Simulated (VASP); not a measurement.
Here is the system:

```xyz
1
Lattice="0.0000 2.6075 2.6075 2.6075 0.0000 2.6075 2.6075 2.6075 0.0000" Properties=species:S:1:pos:R:3 pbc="T T T"
Sr     5.2150     5.2150     5.2150
```

All values below come from PBE GGA, VASP's PBE PAW potentials (set 64) (plane waves; VASP 6.6.1). Settings: 500 eV cut-off, 12×12×12 Γ-centred mesh, first-order Methfessel-Paxton smearing of 0.10 eV, potentials Sr_sv.

Energy and stress use the plane-wave basis of the starting cell.

Question: The ions, cell shape and volume at an external pressure of 20.0 GPa are relaxed. Give the cell that the relaxation ends in.

Answer: 
```xyz
1
Lattice="0.0000 2.4273 2.4273 2.4273 0.0000 2.4273 2.4273 2.4273 0.0000" Properties=species:S:1:pos:R:3 pbc="T T T"
Sr     2.4273     2.4273     4.8547
```
Space group Fm-3m (225), at a tolerance of 0.03 Å.

Question: How do energy and volume change from the first to the last step?

Answer: The energy (σ→0) changes by +626.3 meV/atom and the volume by -19.3 %, in 4 ionic steps.

```csv
step,E(σ→0) (eV),max force (eV/Å),pressure (GPa),volume (Å³)
1,-1.1774,0.000,10.07,35.46
2,-0.0659,0.000,27.59,25.33
3,-0.5667,0.000,19.84,28.73
4,-0.5511,0.000,20.05,28.60
```

The crystal is elemental Sr in the fcc structure, its phase at ambient pressure. This run relaxes it under an external pressure of 20 GPa, where real Sr is bcc, so the fcc cell is a hypothetical one there. Symmetry was kept, so distortions that lower it aren't found.
